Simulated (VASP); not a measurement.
All values below come from PBE GGA with D3 dispersion (Becke-Johnson damping), VASP's PBE PAW potentials (set 64) (plane waves; VASP).

A VASP calculation is set up with these files.

### INCAR
```
SYSTEM = MoS2 on Ni
PREC = Normal
ENCUT = 350
EDIFF = 1E-6
NELM = 100
ALGO = Normal
LREAL = Auto
LASPH = .TRUE.
ISMEAR = 1
SIGMA = 0.1
GGA = PE
IVDW = 12
LMAXMIX = 4
ISPIN = 2
MAGMOM = 0.7 0.7 0.7 0.7 0.7 0.7 0.7 0.7 0.7 0.7 0.7 0.7 0.7 0.7 0.7 0.7 0.7 0.7 0.7 0.7 0.7 0.7 0.7 0.7 0.7 0.7 0.7 0.7 0.0 0.0 0.0 0.0 0.0 0.0 0.0 0.0 0.0 0.0 0.0 0.0
LORBIT = 11
LWAVE = .FALSE.
LCHARG = .FALSE.
NELMIN = 4
LDIPOL = .TRUE.
IDIPOL = 3
DIPOL = 0.5 0.5 0.5
SYMPREC = 1E-4
LVHAR = .TRUE.
```

File KPOINTS:
```
Automatic mesh
0
Gamma
5 5 1
0 0 0
```

POSCAR:
```
MoS2 on Ni
1
    6.3200000000     0.0000000000     0.0000000000
   -3.1600000000     5.4732800000     0.0000000000
    0.0000000000     0.0000000000    27.1702190000
Ni Mo S
28 4 8
Direct
  0.0000000000   0.0000000000   0.2758066786
  0.2381626124   0.0476944509   0.3508620715
  0.1904289117   0.2382700576   0.4258483749
  0.0000000000   0.0000000000   0.5032200158
  0.1427795930   0.4284683500   0.2757858546
  0.3810224016   0.4760850145   0.3508826993
  0.3333330000   0.6666670000   0.4257842404
  0.1419647480   0.4297140177   0.5013727412
  0.2856887570   0.8572204070   0.2757858546
  0.5239149855   0.9049373871   0.3508826993
  0.4761876999   0.0954972301   0.4257496484
  0.2877492697   0.8580352520   0.5013727412
  0.4285961690   0.2857798288   0.2757909212
  0.6666670000   0.3333330000   0.3507893241
  0.6193095302   0.5238123001   0.4257496484
  0.4290611286   0.2872548100   0.5014577316
  0.5715316500   0.7143112430   0.2757858546
  0.8095318384   0.7618373876   0.3508620715
  0.7617299424   0.9521588542   0.4258483749
  0.5702859823   0.7122507303   0.5013727412
  0.7142201712   0.1428163402   0.2757909212
  0.9523055491   0.1904681616   0.3508620715
  0.9045027699   0.3806904698   0.4257496484
  0.7127451900   0.1418063186   0.5014577316
  0.8571836598   0.5714038310   0.2757909212
  0.0950626129   0.6189775984   0.3508826993
  0.0478411458   0.8095710883   0.4258483749
  0.8581936814   0.5709388714   0.5014577316
  0.6666670000   0.3333330000   0.6654093691
  0.6666762665   0.8333503222   0.6652814943
  0.1666750557   0.3333237335   0.6652814943
  0.1666496778   0.8333249443   0.6652814943
  0.5000164692   0.4999743064   0.7222520869
  0.4998350955   0.4995121353   0.6071484714
  0.5000256936   0.0000421628   0.7222520869
  0.5004878647   0.0003229601   0.6071484714
  0.9999578372   0.4999835308   0.7222520869
  0.9996770399   0.5001649045   0.6071484714
  0.0000000000   0.0000000000   0.7222305100
  0.0000000000   0.0000000000   0.6067865760
```

POTCAR, in this order: Ni Mo S (PBE.64 set). Program: vasp_std. Read from the step before: WAVECAR.

Output

### OUTCAR
```
 ion  position               nearest neighbor table
   1  0.000  0.000  0.276-   5 2.39  17 2.39   9 2.39  25 2.39  13 2.39  21 2.39  18 2.46  22 2.46
                             2 2.46
   2  0.238  0.048  0.351-   6 2.39  14 2.39  10 2.39  18 2.39  22 2.39  26 2.39  11 2.46  27 2.46
                             3 2.46   1 2.46   9 2.46  13 2.46
   3  0.190  0.238  0.426-   7 2.39  23 2.39  11 2.39  27 2.39  19 2.39  15 2.39   6 2.46  22 2.46
                             2 2.46  16 2.47   8 2.48   4 2.51
   4  0.000  0.000  0.503-  28 2.39  16 2.39  24 2.39   8 2.40  20 2.40  12 2.40   3 2.51  27 2.51
                            19 2.51  40 2.81
   5  0.143  0.428  0.276-   1 2.39  25 2.39  13 2.39  21 2.39   9 2.39  17 2.39  22 2.46  26 2.46
                             6 2.46
   6  0.381  0.476  0.351-   2 2.39  14 2.39  18 2.39  22 2.39  10 2.39  26 2.39  15 2.46   7 2.46
                             3 2.46  13 2.46  17 2.46   5 2.46
   7  0.333  0.667  0.426-  27 2.39  19 2.39   3 2.39  11 2.39  23 2.39  15 2.39  26 2.46  10 2.46
                             6 2.46  12 2.47   8 2.47  20 2.47
   8  0.142  0.430  0.501-  28 2.37  12 2.38  20 2.38  24 2.39  16 2.40   4 2.40  23 2.47   7 2.47
                             3 2.48
   9  0.286  0.857  0.276-   1 2.39  21 2.39  25 2.39  13 2.39   5 2.39  17 2.39   2 2.46  10 2.46
                            26 2.46
  10  0.524  0.905  0.351-  22 2.39  14 2.39   2 2.39  18 2.39   6 2.39  26 2.39  11 2.46   7 2.46
                            19 2.46  21 2.46   9 2.46  17 2.46
  11  0.476  0.095  0.426-  15 2.39  23 2.39  27 2.39   3 2.39  19 2.39   7 2.39   2 2.46  10 2.46
                            14 2.46  12 2.47  24 2.47  16 2.48
  12  0.288  0.858  0.501-  24 2.37   8 2.38  20 2.38  16 2.39  28 2.40   4 2.40  11 2.47   7 2.47
                            27 2.48
  13  0.429  0.286  0.276-  17 2.39   5 2.39   9 2.39  25 2.39  21 2.39   1 2.39  14 2.46   6 2.46
                             2 2.46
  14  0.667  0.333  0.351-  10 2.39  26 2.39   6 2.39  22 2.39   2 2.39  18 2.39  23 2.46  11 2.46
                            15 2.46  21 2.46  25 2.46  13 2.46
  15  0.619  0.524  0.426-  11 2.39  23 2.39  19 2.39  27 2.39   3 2.39   7 2.39  18 2.46   6 2.46
                            14 2.46  20 2.47  16 2.47  28 2.48
  16  0.429  0.287  0.501-  20 2.37  28 2.39  24 2.39   4 2.39  12 2.39   8 2.40  15 2.47   3 2.47
                            11 2.48
  17  0.572  0.714  0.276-   1 2.39  13 2.39  21 2.39  25 2.39   5 2.39   9 2.39  18 2.46   6 2.46
                            10 2.46
  18  0.810  0.762  0.351-  26 2.39  14 2.39   6 2.39  22 2.39   2 2.39  10 2.39  15 2.46  19 2.46
                            27 2.46   1 2.46  17 2.46  25 2.46
  19  0.762  0.952  0.426-   7 2.39  15 2.39  23 2.39   3 2.39  27 2.39  11 2.39  10 2.46  18 2.46
                            22 2.46  24 2.47  20 2.48   4 2.51
  20  0.570  0.712  0.501-  16 2.37   8 2.38  12 2.38  28 2.39  24 2.40   4 2.40  15 2.47   7 2.47
...
```

OSZICAR:
```
       N       E                     dE             d eps       ncg     rms          rms(c)
DAV:   1    -0.231414855905E+03   -0.23141E+03   -0.10215E-03  6423   0.291E-01    0.570E-01
DAV:   2    -0.232075052237E+03   -0.66020E+00   -0.65341E-01  6235   0.961E+00    0.154E+01
DAV:   3    -0.231393171586E+03    0.68188E+00   -0.51237E-01  5918   0.852E+00    0.102E+00
DAV:   4    -0.231412650128E+03   -0.19479E-01   -0.95007E-03  5984   0.106E+00    0.488E-01
DAV:   5    -0.231414070059E+03   -0.14199E-02   -0.32103E-03  4970   0.531E-01    0.231E-01
DAV:   6    -0.231414089299E+03   -0.19240E-04   -0.83034E-04  4799   0.309E-01    0.985E-02
DAV:   7    -0.231414090730E+03   -0.14304E-05   -0.20789E-04  4739   0.119E-01    0.554E-02
DAV:   8    -0.231414086412E+03    0.43172E-05   -0.55776E-05  4743   0.737E-02    0.257E-02
DAV:   9    -0.231414088171E+03   -0.17589E-05   -0.14977E-05  4612   0.348E-02    0.345E-02
DAV:  10    -0.231414086746E+03    0.14254E-05   -0.58671E-06  4340   0.262E-02    0.271E-02
DAV:  11    -0.231414085655E+03    0.10913E-05   -0.30424E-06  2789   0.179E-02    0.108E-02
DAV:  12    -0.231414086097E+03   -0.44197E-06   -0.15678E-06  2442   0.148E-02
   1 F= -.24734079E+03 E0= -.24733856E+03  d E =-.668530E-02  mag=    16.9481
```

### OUTCAR
```
------------------------ aborting loop because EDIFF is reached ----------------------------------------
 Edisp (eV)  -15.92670
  FORCE on cell =-STRESS in cart. coord.  units (eV):
  Direction    XX          YY          ZZ          XY          YZ          ZX
  --------------------------------------------------------------------------------------
  Total      15.67994    15.67993    -7.80177    -0.00003     0.00000     0.00000
  in kB      26.72988    26.72987   -13.29982    -0.00005     0.00000     0.00000
  external pressure =       13.39 kB  Pullay stress =        0.00 kB
  volume of cell :      939.85
      direct lattice vectors                 reciprocal lattice vectors
     6.320000000  0.000000000  0.000000000     0.158227848  0.091352900  0.000000000
    -3.160000000  5.473280000  0.000000000     0.000000000  0.182705800  0.000000000
     0.000000000  0.000000000 27.170219000     0.000000000  0.000000000  0.036805003
 POSITION                                       TOTAL-FORCE (eV/Angst)
 -----------------------------------------------------------------------------------
      0.00000      0.00000      7.49373        -0.000000     -0.000000     -0.003520
      1.35447      0.26105      9.53300        -0.008601     -0.003280     -0.002561
      0.45058      1.30412     11.57039        -0.021161     -0.049598      0.225803
      0.00000      0.00000     13.67260        -0.000000     -0.000000      0.357241
     -0.45159      2.34513      7.49316         0.002080      0.004863     -0.003466
      0.90363      2.60575      9.53356        -0.009909      0.007367     -0.009692
     -0.00000      3.64886     11.56865        -0.000000     -0.000000      0.127623
     -0.46068      2.35195     13.62241        -0.008682     -0.052715      0.068215
     -0.90326      4.69181      7.49316         0.003172     -0.004233     -0.003466
      0.45154      4.95298      9.53356        -0.001426     -0.012265     -0.009692
      2.70774      0.52268     11.56771        -0.012097      0.005432      0.130110
     -0.89282      4.69627     13.62241        -0.041311      0.033877      0.068215
      1.80566      1.56415      7.49330        -0.002868      0.000187     -0.014331
      3.16000      1.82442      9.53102        -0.000000     -0.000000     -0.015691
      2.25879      2.86697     11.56771         0.010753      0.007761      0.130110
      1.80394      1.57223     13.62472        -0.023339     -0.032244      0.078893
      1.35486      3.90963      7.49316        -0.005251     -0.000631     -0.003466
      2.70884      4.16975      9.53300         0.001460      0.009089     -0.002561
      1.80531      5.21143     11.57039         0.053533      0.006473      0.225803
      1.35350      3.89835     13.62241         0.049994      0.018838      0.068215
      4.06257      0.78167      7.49330         0.001272     -0.002577     -0.014331
      5.41669      1.04249      9.53300         0.007141     -0.005809     -0.002561
      4.51348      2.08363     11.56771         0.001345     -0.013192      0.130110
      4.05644      0.77615     13.62472         0.039594     -0.004090      0.078893
      3.61176      3.12745      7.49330         0.001596      0.002390     -0.014331
     -1.35517      3.38784      9.53356         0.011335      0.004898     -0.009692
     -2.25589      4.43101     11.57039        -0.032372      0.043125      0.225803
      3.61962      3.12491     13.62472        -0.016255      0.036334      0.078893
      3.16000      1.82442     18.07932        -0.000000     -0.000000     -0.597444
      1.58001      4.56116     18.07584         0.029028     -0.002513     -0.591620
      0.00008      1.82437     18.07584        -0.016691     -0.023883     -0.591620
     -1.58008      4.56102     18.07584        -0.012338      0.026396     -0.591620
      1.58019      2.73650     19.62375        -0.017172      0.009318      0.326758
      1.58050      2.73397     16.49636         0.000479      0.003951     -0.187553
      3.16003      0.00023     19.62375         0.000516     -0.019530      0.326758
      3.16206      0.00177     16.49636        -0.003661     -0.001561     -0.187553
      4.73979      2.73655     19.62375         0.016655      0.010212      0.326758
      4.73744      2.73754     16.49636         0.003182     -0.002391     -0.187553
      0.00000      0.00000     19.62316        -0.000000     -0.000000      0.291507
      0.00000      0.00000     16.48652        -0.000000     -0.000000     -0.221381
 -----------------------------------------------------------------------------------
    total drift:                               -0.000034     -0.000001     -0.064170
  FREE ENERGIE OF THE ION-ELECTRON SYSTEM (eV)
  ---------------------------------------------------
  free  energy   TOTEN  =      -247.3407877465 eV

  energy  without entropy=     -247.3341024508  energy(sigma->0) =     -247.33855931

 total charge

# of ion       s       p       d       tot
------------------------------------------
    1        0.526   0.450   8.326   9.302
    2        0.529   0.568   8.348   9.444
    3        0.525   0.561   8.343   9.429
    4        0.505   0.450   8.329   9.284
    5        0.525   0.449   8.327   9.302
    6        0.529   0.568   8.347   9.444
    7        0.527   0.565   8.346   9.438
    8        0.520   0.450   8.342   9.312
    9        0.525   0.449   8.327   9.302
   10        0.529   0.568   8.347   9.444
   11        0.527   0.565   8.346   9.438
   12        0.520   0.450   8.342   9.312
   13        0.526   0.450   8.327   9.303
   14        0.530   0.569   8.348   9.447
   15        0.527   0.565   8.346   9.438
   16        0.518   0.449   8.343   9.310
   17        0.525   0.449   8.327   9.302
   18        0.529   0.568   8.348   9.444
   19        0.525   0.561   8.343   9.429
   20        0.520   0.450   8.342   9.312
   21        0.526   0.450   8.327   9.303
   22        0.529   0.568   8.348   9.444
   23        0.527   0.565   8.346   9.438
   24        0.518   0.449   8.343   9.310
   25        0.526   0.450   8.327   9.303
   26        0.529   0.568   8.347   9.444
   27        0.525   0.561   8.343   9.429
   28        0.518   0.449   8.343   9.310
   29        0.420   0.610   4.443   5.473
   30        0.419   0.608   4.439   5.465
   31        0.419   0.608   4.439   5.465
   32        0.419   0.608   4.439   5.465
   33        1.364   2.342   0.000   3.705
   34        1.369   2.312   0.000   3.681
   35        1.364   2.342   0.000   3.705
   36        1.369   2.312   0.000   3.681
   37        1.364   2.342   0.000   3.705
   38        1.369   2.312   0.000   3.681
   39        1.364   2.341   0.000   3.705
   40        1.366   2.311   0.000   3.677
--------------------------------------------------
tot         27.289  35.259 251.279 313.828

...
```
(Selected blocks of OUTCAR.)

This is a static run at fixed ions and cell. Its electronic loop converged, but forces up to 0.60 eV/Å remain, so the geometry is not relaxed at this level.  The moments were started parallel, and other spin orders were not tried in this run.

The cell is a stack of two materials on one in-plane lattice, with the nickel compressed in the plane to fit MoS2.
